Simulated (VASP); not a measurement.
Computed with PBEsol GGA, VASP's PBE PAW potentials (set 64) (plane waves; VASP 6.6.1).

VASP input:

INCAR:
```
SYSTEM  =  Mg2Si
PREC  =  Accurate; ENCUT  =  520; LREAL  =  F
LASPH  =  T
EDIFF  =  1E-7; NELM  =  100; ALGO  =  Normal
ISMEAR  =  0; SIGMA  =  0.05
GGA  =  PS
ISIF  =  2
LWAVE  =  F; LCHARG  =  F
```

### POSCAR
```
Mg2Si
1
    0.0000000000     3.1613015048     3.1613015048
    3.1613015048     0.0000000000     3.1613015048
    3.1613015048     3.1613015048     0.0000000000
Mg Si
2 1
Direct
  0.2500000000   0.2500000000   0.2500000000
  0.7500000000   0.7500000000   0.7500000000
  0.0000000000   1.0000000000   0.0000000000
```

File KPOINTS:
```
Regular mesh
0
gamma
7 7 7
0 0 0
```

POTCAR, in this order: Mg Si (PBE.64 set). Program: vasp_std.

The resulting files:

OSZICAR:
```
       N       E                     dE             d eps       ncg     rms          rms(c)
DAV:   1     0.487995581927E+01    0.48800E+01   -0.27297E+03   320   0.723E+02
DAV:   2    -0.983460389190E+01   -0.14715E+02   -0.13759E+02   448   0.651E+01
DAV:   3    -0.102133663254E+02   -0.37876E+00   -0.37876E+00   424   0.115E+01
DAV:   4    -0.102148840207E+02   -0.15177E-02   -0.15177E-02   512   0.823E-01
DAV:   5    -0.102148888458E+02   -0.48251E-05   -0.48251E-05   456   0.400E-02    0.352E+00
DAV:   6    -0.974102705136E+01    0.47386E+00   -0.11457E+00   352   0.442E+00    0.197E+00
DAV:   7    -0.966672678550E+01    0.74300E-01   -0.37656E-01   416   0.270E+00    0.881E-01
DAV:   8    -0.966360369009E+01    0.31231E-02   -0.93335E-03   352   0.707E-01    0.203E-01
DAV:   9    -0.966358190398E+01    0.21786E-04   -0.18015E-04   456   0.893E-02    0.131E-01
DAV:  10    -0.966360227836E+01   -0.20374E-04   -0.64806E-05   408   0.454E-02    0.591E-02
DAV:  11    -0.966359997030E+01    0.23081E-05   -0.46896E-06   400   0.117E-02    0.175E-02
DAV:  12    -0.966359957142E+01    0.39888E-06   -0.13907E-06   400   0.587E-03    0.129E-03
DAV:  13    -0.966359956870E+01    0.27255E-08   -0.56735E-08   248   0.146E-03
   1 F= -.96635996E+01 E0= -.96635984E+01  d E =-.232853E-05
```

### OUTCAR
```
------------------------ aborting loop because EDIFF is reached ----------------------------------------
  FORCE on cell =-STRESS in cart. coord.  units (eV):
  Direction    XX          YY          ZZ          XY          YZ          ZX
  --------------------------------------------------------------------------------------
  Total        0.0185033      0.0185033      0.0185033      0.0000000      0.0000000      0.0000000
  in kB        0.4691726      0.4691726      0.4691726      0.0000000      0.0000000      0.0000000
  external PRESSURE =       0.4691726 kB  Pullay stress =       0.0000000 kB
  volume of cell :       63.19
      direct lattice vectors                 reciprocal lattice vectors
     0.000000000  3.161301505  3.161301505    -0.158162706  0.158162706  0.158162706
     3.161301505  0.000000000  3.161301505     0.158162706 -0.158162706  0.158162706
     3.161301505  3.161301505  0.000000000     0.158162706  0.158162706 -0.158162706
  FREE ENERGIE OF THE ION-ELECTRON SYSTEM (eV)
  ---------------------------------------------------
  free  energy   TOTEN  =        -9.6635995687 eV

  energy  without entropy=       -9.6635972402  energy(sigma->0) =       -9.66359840
```
(Selected blocks of OUTCAR.)

The compound is Mg2Si in the antifluorite structure. It was relaxed first.
